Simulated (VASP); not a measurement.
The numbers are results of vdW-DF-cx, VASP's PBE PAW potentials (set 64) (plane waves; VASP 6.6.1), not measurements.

A VASP calculation is set up with these files.

**INCAR**
```
AGGAC=0.0
ISMEAR=1   # Methfessel-Paxton
LWAVE=F
LMAXMIX=6
ENCUT=520   # plane-wave cut-off (eV)
EDIFFG=-0.01   # ionic stop
NSW=30
ISIF=4
LREAL=F
LCHARG=F
IBRION=2   # conjugate gradients
SYSTEM=IrO2
ALGO=Normal   # blocked Davidson
EDIFF=1E-7
LASPH=T   # aspherical one-centre terms
GGA=CX
NELM=100   # most electronic steps
PREC=Accurate
LUSE_VDW=T
SIGMA=0.1   # width (eV)
```

**POSCAR**
```
IrO2
1
    4.5848037144     0.0000000000     0.0000000000
    0.0000000000     4.5848037144     0.0000000000
    0.0000000000     0.0000000000     3.2403939061
Ir O
2 4
Direct
  1.0000000000   0.0000000000   0.0000000000
  0.5000000000   0.5000000000   0.5000000000
  0.3088136473   0.3088136473   1.0000000000
  0.8088136473   0.1911863527   0.5000000000
  0.1911863527   0.8088136473   0.5000000000
  0.6911863527   0.6911863527   0.0000000000
```

KPOINTS:
```
Automatic mesh
0
Gamma
7 7 10
0 0 0
```

POTCAR, in this order: Ir O (PBE.64 set). Program: vasp_std.

Output

### OUTCAR
```
 ion  position               nearest neighbor table
   1  0.000  0.000  0.000-   3 2.00   6 2.00   5 2.04   4 2.04   4 2.04   5 2.04
   2  0.500  0.500  0.500-   4 2.00   5 2.00   3 2.04   6 2.04   3 2.04   6 2.04
   3  0.309  0.309  0.000-   1 2.00   2 2.04   2 2.04
   4  0.809  0.191  0.500-   2 2.00   1 2.04   1 2.04
   5  0.191  0.809  0.500-   2 2.00   1 2.04   1 2.04
   6  0.691  0.691  0.000-   1 2.00   2 2.04   2 2.04
  LATTYP: Found a simple tetragonal cell.
 ALAT       =     4.5848037144
 C/A-ratio  =     0.7067682954
 Subroutine PRICEL returns:
 Original cell was already a primitive cell.
 Subroutine GETGRP returns: Found 16 space group operations
The static configuration has the point symmetry D_2h.
 The point group associated with its full space group is D_4h.
The dynamic configuration has the point symmetry D_2h.
 Subroutine INISYM returns: Found 16 space group operations
 Subroutine IBZKPT returns following result:
 Found     60 irreducible k-points:

 Following reciprocal coordinates:
            Coordinates               Weight
  0.000000  0.000000  0.000000      1.000000
  0.142857  0.000000  0.000000      4.000000
  0.285714  0.000000  0.000000      4.000000
  0.428571  0.000000  0.000000      4.000000
  0.142857  0.142857  0.000000      4.000000
  0.285714  0.142857  0.000000      8.000000
  0.428571  0.142857  0.000000      8.000000
  0.285714  0.285714  0.000000      4.000000
  0.428571  0.285714  0.000000      8.000000
  0.428571  0.428571  0.000000      4.000000
  0.000000  0.000000  0.100000      2.000000
  0.142857  0.000000  0.100000      8.000000
  0.285714  0.000000  0.100000      8.000000
  0.428571  0.000000  0.100000      8.000000
  0.142857  0.142857  0.100000      8.000000
  0.285714  0.142857  0.100000     16.000000
  0.428571  0.142857  0.100000     16.000000
  0.285714  0.285714  0.100000      8.000000
  0.428571  0.285714  0.100000     16.000000
  0.428571  0.428571  0.100000      8.000000
  0.000000  0.000000  0.200000      2.000000
  0.142857  0.000000  0.200000      8.000000
  0.285714  0.000000  0.200000      8.000000
  0.428571  0.000000  0.200000      8.000000
  0.142857  0.142857  0.200000      8.000000
  0.285714  0.142857  0.200000     16.000000
  0.428571  0.142857  0.200000     16.000000
  0.285714  0.285714  0.200000      8.000000
  0.428571  0.285714  0.200000     16.000000
  0.428571  0.428571  0.200000      8.000000
  0.000000  0.000000  0.300000      2.000000
  0.142857  0.000000  0.300000      8.000000
  0.285714  0.000000  0.300000      8.000000
  0.428571  0.000000  0.300000      8.000000
  0.142857  0.142857  0.300000      8.000000
  0.285714  0.142857  0.300000     16.000000
  0.428571  0.142857  0.300000     16.000000
  0.285714  0.285714  0.300000      8.000000
  0.428571  0.285714  0.300000     16.000000
  0.428571  0.428571  0.300000      8.000000
   k-points           NKPTS =     60   k-points in BZ     NKDIM =     60   number of bands    NBANDS=     25
   number of dos      NEDOS =    301   number of ions     NIONS =      6
   total plane-waves  NPLWV =  31104
   dimension x,y,z NGX =    36 NGY =   36 NGZ =   24
   dimension x,y,z NGXF=    72 NGYF=   72 NGZF=   48
   ions per type =               2   4
   PREC   = accura    normal or accurate (medium, high low for compatibility)
   ISTART =      0    job   : 0-new  1-cont  2-samecut
   ICHARG =      2    charge: 1-file 2-atom 10-const
   ISPIN  =      1    spin polarized calculation?
   LNONCOLLINEAR =      F non collinear calculations
   LSORBIT =      F    spin-orbit coupling
   INIWAV =      1    electr: 0-lowe 1-rand  2-diag
...
```

### OSZICAR
```
       N       E                     dE             d eps       ncg     rms          rms(c)
DAV:   1     0.481400023275E+03    0.48140E+03   -0.21568E+04  3000   0.166E+03
DAV:   2     0.224266512148E+02   -0.45897E+03   -0.45042E+03  3042   0.471E+02
DAV:   3    -0.370050479140E+02   -0.59432E+02   -0.58116E+02  4632   0.161E+02
DAV:   4    -0.394976665074E+02   -0.24926E+01   -0.24316E+01  3626   0.319E+01
DAV:   5    -0.395876790044E+02   -0.90012E-01   -0.89795E-01  4161   0.623E+00    0.430E+01
DAV:   6    -0.328264555176E+02    0.67612E+01   -0.54210E+01  4528   0.635E+01    0.214E+01
DAV:   7    -0.318529488412E+02    0.97351E+00   -0.79241E+00  4564   0.326E+01    0.131E+01
DAV:   8    -0.317338384972E+02    0.11911E+00   -0.86903E-01  4667   0.101E+01    0.152E+00
DAV:   9    -0.317286370205E+02    0.52015E-02   -0.32251E-02  3750   0.153E+00    0.757E-01
DAV:  10    -0.317244459077E+02    0.41911E-02   -0.13327E-02  4477   0.139E+00    0.158E-01
DAV:  11    -0.317242300745E+02    0.21583E-03   -0.20941E-03  3662   0.310E-01    0.518E-02
DAV:  12    -0.317242441802E+02   -0.14106E-04   -0.90153E-05  3857   0.120E-01    0.313E-02
DAV:  13    -0.317242439815E+02    0.19866E-06   -0.15716E-05  3655   0.319E-02    0.868E-03
DAV:  14    -0.317242441184E+02   -0.13689E-06   -0.77101E-07  4260   0.744E-03    0.408E-03
DAV:  15    -0.317242440362E+02    0.82148E-07   -0.32665E-07  2898   0.524E-03
   1 F= -.31724244E+02 E0= -.31724356E+02  d E =-.317242E+02
       N       E                     dE             d eps       ncg     rms          rms(c)
DAV:   1    -0.317557690856E+02   -0.31525E-01   -0.33751E+00  3004   0.143E+01    0.151E+00
DAV:   2    -0.317397600743E+02    0.16009E-01   -0.10477E-01  4054   0.298E+00    0.877E-01
DAV:   3    -0.317299193202E+02    0.98408E-02   -0.15443E-02  3997   0.997E-01    0.261E-01
DAV:   4    -0.317295955262E+02    0.32379E-03   -0.30998E-03  4118   0.458E-01    0.889E-02
DAV:   5    -0.317295742000E+02    0.21326E-04   -0.22682E-04  3955   0.166E-01    0.336E-02
DAV:   6    -0.317295724456E+02    0.17544E-05   -0.22057E-05  4069   0.367E-02    0.118E-02
DAV:   7    -0.317295736844E+02   -0.12388E-05   -0.35907E-06  4085   0.162E-02    0.510E-03
DAV:   8    -0.317295740185E+02   -0.33410E-06   -0.45930E-07  3254   0.620E-03    0.133E-03
DAV:   9    -0.317295740565E+02   -0.37990E-07   -0.55271E-08  1859   0.221E-03
   2 F= -.31729574E+02 E0= -.31730055E+02  d E =-.533002E-02
       N       E                     dE             d eps       ncg     rms          rms(c)
DAV:   1    -0.317355547691E+02   -0.59808E-02   -0.44110E-01  3000   0.516E+00    0.549E-01
DAV:   2    -0.317334126366E+02    0.21421E-02   -0.13742E-02  4073   0.107E+00    0.320E-01
DAV:   3    -0.317321106391E+02    0.13020E-02   -0.20664E-03  3975   0.366E-01    0.921E-02
DAV:   4    -0.317320779244E+02    0.32715E-04   -0.40439E-04  3974   0.159E-01    0.291E-02
DAV:   5    -0.317320758292E+02    0.20951E-05   -0.26691E-05  3932   0.542E-02    0.115E-02
DAV:   6    -0.317320756681E+02    0.16117E-06   -0.27691E-06  4097   0.136E-02    0.385E-03
DAV:   7    -0.317320758278E+02   -0.15976E-06   -0.33019E-07  2745   0.472E-03    0.170E-03
DAV:   8    -0.317320758794E+02   -0.51542E-07   -0.39260E-08  1839   0.191E-03
   3 F= -.31732076E+02 E0= -.31732425E+02  d E =-.783184E-02
       N       E                     dE             d eps       ncg     rms          rms(c)
DAV:   1    -0.317331144709E+02   -0.10386E-02   -0.37563E-01  3000   0.477E+00    0.225E-01
DAV:   2    -0.317333317279E+02   -0.21726E-03   -0.75964E-03  3996   0.773E-01    0.127E-01
DAV:   3    -0.317332074660E+02    0.12426E-03   -0.19765E-04  4002   0.106E-01    0.652E-02
DAV:   4    -0.317331801868E+02    0.27279E-04   -0.52608E-05  4375   0.593E-02    0.193E-02
DAV:   5    -0.317331798386E+02    0.34822E-06   -0.49338E-06  4420   0.249E-02    0.814E-03
DAV:   6    -0.317331798820E+02   -0.43387E-07   -0.37564E-07  2539   0.554E-03
   4 F= -.31733180E+02 E0= -.31733514E+02  d E =-.110400E-02
       N       E                     dE             d eps       ncg     rms          rms(c)
DAV:   1    -0.317332244586E+02   -0.44620E-04   -0.25200E-02  3000   0.123E+00    0.580E-02
DAV:   2    -0.317332394279E+02   -0.14969E-04   -0.51146E-04  4001   0.200E-01    0.326E-02
DAV:   3    -0.317332311969E+02    0.82309E-05   -0.13156E-05  3978   0.271E-02    0.168E-02
DAV:   4    -0.317332294300E+02    0.17669E-05   -0.34098E-06  4078   0.145E-02    0.458E-03
DAV:   5    -0.317332294119E+02    0.18162E-07   -0.26554E-07  2249   0.587E-03
   5 F= -.31733229E+02 E0= -.31733560E+02  d E =-.115353E-02
```

OUTCAR:
```
------------------------ aborting loop because EDIFF is reached ----------------------------------------
  FORCE on cell =-STRESS in cart. coord.  units (eV):
  Direction    XX          YY          ZZ          XY          YZ          ZX
  --------------------------------------------------------------------------------------
  Total       -6.1358745     -6.1358745     -6.1398451      0.0000000      0.0000000      0.0000000
  in kB     -144.3270549   -144.3270549   -144.4204516      0.0000000      0.0000000      0.0000000
  external PRESSURE =    -144.3581872 kB  Pullay stress =       0.0000000 kB
  volume of cell :       68.11
      direct lattice vectors                 reciprocal lattice vectors
     4.605698732 -0.000000000  0.000000000     0.217122321  0.000000000  0.000000000
    -0.000000000  4.605698732  0.000000000     0.000000000  0.217122321  0.000000000
     0.000000000  0.000000000  3.211058727     0.000000000  0.000000000  0.311423765
  FREE ENERGIE OF THE ION-ELECTRON SYSTEM (eV)
  ---------------------------------------------------
  free  energy   TOTEN  =       -31.7332294119 eV

  energy  without entropy=      -31.7342210833  energy(sigma->0) =      -31.73355997

 reached required accuracy - stopping structural energy minimisation
```
(Selected blocks of OUTCAR.)

**CONTCAR**
```
IrO2
   1.00000000000000
     4.6056987315306488   -0.0000000000000000    0.0000000000000000
    -0.0000000000000000    4.6056987315306488    0.0000000000000000
     0.0000000000000000    0.0000000000000000    3.2110587272477980
  Ir              O
     2     4
Direct
     0.0000000000000000    0.0000000000000000    0.0000000000000000
     0.5000000000000000    0.5000000000000000    0.5000000000000000
     0.3084464025921240    0.3084464025921240    0.0000000000000000
     0.8084464025921241    0.1915535974078760    0.5000000000000000
     0.1915535974078760    0.8084464025921241    0.5000000000000000
     0.6915535974078759    0.6915535974078759    0.0000000000000000
```

OUTCAR:
```
 val. band max:        5.1501930207   @ k =   0.4286   0.0000   0.1000

 cond. band min:       5.1805158754   @ k =   0.4286   0.4286   0.1000


 Fermi energy:         5.1631707251

 k-point     1 :       0.0000    0.0000    0.0000
  band No.  band energies     occupation
      1     -15.3598      2.00000
      2     -14.2341      2.00000
      3     -13.3366      2.00000
      4     -13.3366      2.00000
      5      -4.0350      2.00000
      6      -3.7462      2.00000
      7      -2.2429      2.00000
      8      -2.2429      2.00000
      9      -2.0794      2.00000
     10       0.4081      2.00000
     11       0.6052      2.00000
     12       0.6052      2.00000
     13       1.8821      2.00000
     14       2.5315      2.00000
     15       2.5315      2.00000
     16       2.7530      2.00000
     17       2.9196      2.00000
     18       2.9196      2.00000
     19       2.9363      2.00000
     20       3.0925      2.00000
     21       3.1544      2.00000
     22       5.6428     -0.00000
     23       6.2790     -0.00000
     24       8.9742      0.00000
     25       8.9954      0.00000

 k-point     2 :       0.1429    0.0000    0.0000
  band No.  band energies     occupation
      1     -15.2888      2.00000
      2     -14.2313      2.00000
      3     -13.4226      2.00000
      4     -13.3739      2.00000
      5      -3.8477      2.00000
      6      -3.6073      2.00000
      7      -2.2279      2.00000
      8      -2.2196      2.00000
      9      -1.9524      2.00000
     10       0.2897      2.00000
     11       0.3421      2.00000
     12       0.3493      2.00000
     13       1.5340      2.00000
     14       1.9019      2.00000
     15       2.2720      2.00000
     16       2.9713      2.00000
     17       3.0060      2.00000
     18       3.0879      2.00000
     19       3.2513      2.00000
     20       3.3578      2.00000
     21       3.4153      2.00000
     22       5.9693     -0.00000
     23       6.1515     -0.00000
...
```

Unless said otherwise, spin-orbit coupling is left out, though it shifts the bands of the heavy elements here.

The compound is IrO2 in the rutile structure. This cell is one point of a volume scan, at 1.06 of the reference volume. Symmetry was kept, so distortions that lower it aren't found.
